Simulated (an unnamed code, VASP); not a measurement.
## TiTe2 in two plane-wave programs

Aim: how closely do two programs agree when they are given the same cell, functional and k mesh? The cell is taken from a series of runs on this material, whose earlier steps may have relaxed, scaled, displaced or heated it; both programs get it as it stands.

Main program and level: unnamed code; plane waves, with VASP 6.6.1 beside it; PBE.

## 1. Set-up

The cell holds 3 atoms: 1 Ti and 2 Te. Cell: a = 3.829 Å, b = 3.773 Å, c = 30.424 Å, α = 90.0°, β = 90.0°, γ = 120.5°. Vacuum lies along c.

## 2. The unnamed code: zone-centre phonons, PBE, pair 1

The unnamed code runs on its PAW soft_1 files.

Second derivatives magnify differences that forces hide, and they need a tight electronic threshold.

input.yaml

```yaml
crystal:
  lattice:
    - [3.8290676623, 0.0, 0.0]
    - [-1.9145338311, 3.2510488906, 0.0]
    - [0.0, 0.0, 30.424]
  atoms:
    - { symbol: Ti, position: [0.0, 0.0, 0.328687878] }
    - { symbol: Te, position: [0.3349740061, 0.6699480123, 0.3853996559] }
    - { symbol: Te, position: [0.6650259939, 0.3300519877, 0.2719761001] }
  periodic: [true, true, false]
kpoints:
  mp_grid: { grid: [12, 12, 1] }
hamiltonian:
  xc: pbe
  pseudopotentials: { kind: paw, paw: { folder: soft_1 } }
scf:
  occupations: { method: methfessel_paxton, width: 0.2 }
output:
  eigenvalues: true
phonons:
  method: dfpt
```

Command:

```
$ dft run input.yaml --threads 8 --pin off --max-ram 16384MiB --backend cpu --events-out ev --progress --plain --runs-dir out
```

Numbers of over 12 decimals in the logs are rounded to 6 here.

Log:

```text
Warning: crystal.symmetry: narrowed to the stabiliser of the run's FFT grids — unitary ops 4 → 2. A phonons.method: dfpt run fills in the rows of the dynamical matrix that it does not solve by its symmetry operations, which is exact only for operations that map its FFT grids onto themselves: filled in by any other, the frequencies could depend on the order in which like atoms are typed, or, by more than the grids' own error, on where the crystal sits among the grids' points. Excluded: 2 operations. The run can therefore solve more perturbations, solve them on more k-points, or both, and cost more. [rest of the remark cut]
Engine: dft, x86_64-unknown-linux-gnu
Pseudopotentials: kind: paw
Pseudopotential: Ti, paw, valence charge 12, recommended cutoff 420 eV (normal), soft_1/Ti.paw
Pseudopotential: Te, paw, valence charge 16, recommended cutoff 420 eV (normal), soft_1/Te.paw
Functional definition: PBE
  parameter kappa = 0.804
  parameter beta = 0.066725
  exchange = pbe_x(kappa = kappa, mu = beta*pi^2/3)
  correlation = pbe_c(beta = beta)
Crystal: 3 atoms, lattice volume = 378.733 Å³
Basis set: ecut = 420 eV, 7413 PW (Γ), exchange–correlation on 54×54×432 points (8 copies of the dense FFT grid, shifted against one another)
Bands: 27, of which v1, the nominal top of the filled ones, is band 22 counted from 1 (21 counted from 0)
Symmetry: 4 space group operations
k-points: 43 of 144 (irreducible under 2 space group operations, time reversal used)
Non-local potential: Ti, projectors of the file, l = 0: 3, l = 1: 2, l = 2: 3, l = 3: 1
Non-local potential: Te, projectors of the file, l = 0: 2, l = 1: 2, l = 2: 2, l = 3: 1
PAW form: soft (Blöchl's): semilocal exchange-correlation on the pseudo side does not see the compensation charge
PAW one-centre angular grid: Ti, 590 points (default); XC on 64 Gauss nodes
PAW one-centre angular grid: Te, 590 points (default); XC on 64 Gauss nodes
Initial density: superposition of atomic densities (neutral atoms: chi_scale 0, normalization atom)
Initial wavefunctions: pseudopotential atomic-orbital guess
Functional: x = pbe(κ = 0.804, μ = 0.219515), c = pbe(β = 0.066725)
iter 1 solved again at ethr=2.94e-3 eV; its pass at ethr=3.10e-3 eV (dr2=1.30e0 eV) is discarded
SCF iter   1: F=—  HF=-16462.127553 eV  |F-HF|=—  |Δ(HF+E_count)|=         —  Δρ=1.36e-2  dr2=1.29e0  ethr=2.94e-3  ⟨swp⟩=1.4  Hψ=9212  notcnv=0
preconditioner: auto → LDOS  [metal: Δε(μ)=0.044 eV  Ē_g=6.187 eV  σ=0.200 eV  W_gap=0.18  n_scr=22 (ndim 8)  ℏωp=7.6 eV  f_vac=0.744  D(μ)=1.10/eV (n_scr^D=6)  β→1.0]
SCF iter   2: F=—  HF=-16462.413387 eV  |F-HF|=—  |Δ(HF+E_count)|=   2.86e-1  S|Δr|=    0.00e0  Δρ=1.13e-2  dr2=3.18e0  ethr=2.94e-3  ⟨swp⟩=4.7  Hψ=3119  notcnv=0  recentre
SCF iter   3: F=—  HF=-16461.869485 eV  |F-HF|=—  |Δ(HF+E_count)|=   5.44e-1  S|Δr|=    0.00e0  Δρ=4.53e-3  dr2=2.32e-1  ethr=2.94e-3  ⟨swp⟩=4.1  Hψ=3063  notcnv=0  defer=1
SCF iter   4: F=—  HF=-16461.847947 eV  |F-HF|=—  |Δ(HF+E_count)|=   2.15e-2  S|Δr|=    0.00e0  Δρ=2.11e-3  dr2=3.01e-2  ethr=5.27e-4  ⟨swp⟩=2.8  Hψ=1719  notcnv=0  defer=1
SCF iter   5: F=—  HF=-16461.844024 eV  |F-HF|=—  |Δ(HF+E_count)|=   3.92e-3  S|Δr|=    0.00e0  Δρ=4.12e-4  dr2=8.61e-4  ethr=6.84e-5  ⟨swp⟩=2.4  Hψ=1541  notcnv=0  defer=1
SCF iter   6: F=—  HF=-16461.844024 eV  |F-HF|=—  |Δ(HF+E_count)|=   1.03e-7  S|Δr|=    0.00e0  Δρ=6.87e-5  dr2=2.63e-5  ethr=1.96e-6  ⟨swp⟩=3.5  Hψ=2477  notcnv=0  defer=1
SCF iter   7: F=—  HF=-16461.844052 eV  |F-HF|=—  |Δ(HF+E_count)|=   2.83e-5  S|Δr|=    0.00e0  Δρ=2.05e-5  dr2=3.24e-6  ethr=5.98e-8  ⟨swp⟩=3.4  Hψ=2523  notcnv=0  defer=1
SCF iter   8: F=—  HF=-16461.844121 eV  |F-HF|=—  |Δ(HF+E_count)|=   6.89e-5  S|Δr|=    0.00e0  Δρ=4.02e-6  dr2=2.63e-7  ethr=7.36e-9  ⟨swp⟩=2.2  Hψ=1566  notcnv=0  defer=1
SCF iter   9: F=—  HF=-16461.844121 eV  |F-HF|=—  |Δ(HF+E_count)|=   1.42e-7  S|Δr|=    0.00e0  Δρ=7.88e-7  dr2=3.35e-9  ethr=5.98e-10  ⟨swp⟩=3.2  Hψ=1860  notcnv=0  defer=1
SCF iter  10: F=—  HF=-16461.844121 eV  |F-HF|=—  |Δ(HF+E_count)|=   1.00e-8  S|Δr|=    0.00e0  Δρ=1.83e-7  dr2=1.81e-10  ethr=7.62e-12  ⟨swp⟩=4.1  Hψ=3121  notcnv=0  defer=1
SCF iter  11: F=—  HF=-16461.844121 eV  |F-HF|=—  |Δ(HF+E_count)|=  2.51e-10  S|Δr|=    0.00e0  Δρ=5.21e-8  dr2=2.05e-11  ethr=1.00e-12  ⟨swp⟩=3.3  Hψ=2445  notcnv=0  defer=1
SCF iter  12: F=-16461.844121 eV  HF=-16461.844121 eV  |F-HF|=4.00e-11  |Δ(HF+E_count)|=   1.63e-9  S|Δr|=    0.00e0  Δρ=1.71e-8  dr2=2.48e-12  ethr=1.00e-12  ⟨swp⟩=14.2  Hψ=8332  notcnv=0
SCF 1 converged in 12 iterations: F = -16461.844121 eV  dr2 = 2.48e-12
  greatest PAW one-centre occupation: 0.999 electrons in one spin orbital (limit 2), on the Ti atom at site 0 (counted from 0), in its partial waves of l = 0
DFPT response loops at Γ: preconditioner auto → none (partly filled bands, converged f_vac=0.751); β = 0.50; Broyden in place of MSR1
SCF converged after 12 iterations
Stability not checked: this state was not tested for a lower state beside it, because cold or Methfessel-Paxton smearing, or corrected tetrahedra, fill the levels in a way that the test cannot read (fill_not_monotonic; see scf.lower_state_search)
Free energy (F): -16461.844121 eV
Harris-Foulkes:  -16461.844121 eV  (|F-HF|=4.00e-11)
Internal energy: -16461.847949 eV  (E = F + TS)
E sigma→0 (E₀):  -16461.845078 eV
Entropy (-TS):   0.003828 eV (1.276 meV/atom)
Fermi energy:    -4.875892 eV
--- Per-component energies (eV) ---
  E_band       = -1329.644158
  E_kinetic    = 622.673777
  E_local      = -85983.475447  (includes V_loc(G=0)·N_el)
  E_nonlocal   = 193.160100
  E_hartree    = 42576.636326
  E_xc         = -359.973293
  E_vxc        = -347.831221  (∫ρ·V_xc dr)
  E_paw        = -10385.660937  (= ΣΔE_a)
  E_vpaw       = -967.443954  (= ΣTr[D̂ρ^β])
  E_aug_tail   = 0.000106  (compensation charges beyond the density's cutoff)
  E_ewald      = 36874.791419
  E_smearing   = 0.003828  (= −TS)
  E_closure    = 0.000000  (closes the sum)
  Σ components = -16461.844121   (vs F -16461.844121, Δ=0.00e0)
--- Band table (eV; the first three rows and the last of 43) ---
  k-point 0: bands = [... 18 lower, -6.3626, -6.2008, -4.5242, -4.4589, -4.3445, -3.9169, -3.7677, -1.6183, ... 1 higher]
  k-point 1: bands = [... 18 lower, -6.4628, -5.8921, -4.9084, -4.7822, -4.4037, -3.7536, -3.7339, -1.9947, ... 1 higher]
  k-point 2: bands = [... 18 lower, -6.4530, -6.0229, -5.6817, -5.1822, -4.4983, -3.6807, -3.5591, -2.5780, ... 1 higher]
  k-point 42: bands = [... 18 lower, -7.5385, -7.1523, -7.0778, -6.4484, -4.0233, -3.7724, -3.6431, -2.8930, ... 1 higher]
--- Phonons (Γ-DFPT): 9 representative perturbations + reference, on 43 of 144 k-points (Σ response iterations 42) ---
  ASR residual: 6.257e-5 → 0.000e0 eV/Å²; symmetrization residual: 3.084e-5 eV/Å²
  The last average, over the group as it would stand without the narrowing to the FFT grids, took up to 2.683e-6 eV/Å² of the zone centre's force constants
  ASR residual per site (eV/Å²): 6.26e-5 3.64e-5 3.42e-5
  Γ frequencies (cm⁻¹): 0.00 0.00 0.00 92.19 92.50 132.67 144.73 147.59 255.51
  non-analytic LO–TO correction: not included (Born effective charges unavailable; polar crystals: no LO–TO splitting at Γ)
```

Wall time 27 s (8 threads of AMD EPYC 9B45 (Zen 5), shared host); peak memory 2.1 GiB.

The column dr2 measures how far the density is from self-consistency, as an energy; F and HF (Harris–Foulkes) agree once it is small.

(Part 1 of 3 ends here.)

[Lines on the potential files, build, host, timing and source positions are cut from VASP's logs without a mark.]

[Logs are printed without paths, hosts, clocks, repeated set-up lines and the standing remarks that a program may print on its own settings, such as how far it seeks lower states.]

[Hosts, paths, dates, database ids (printed as entryN), source tags and the programs' standing remarks are cut or masked in the printed files.]

[VASP runs that did not converge can be left out without a line of their own.]
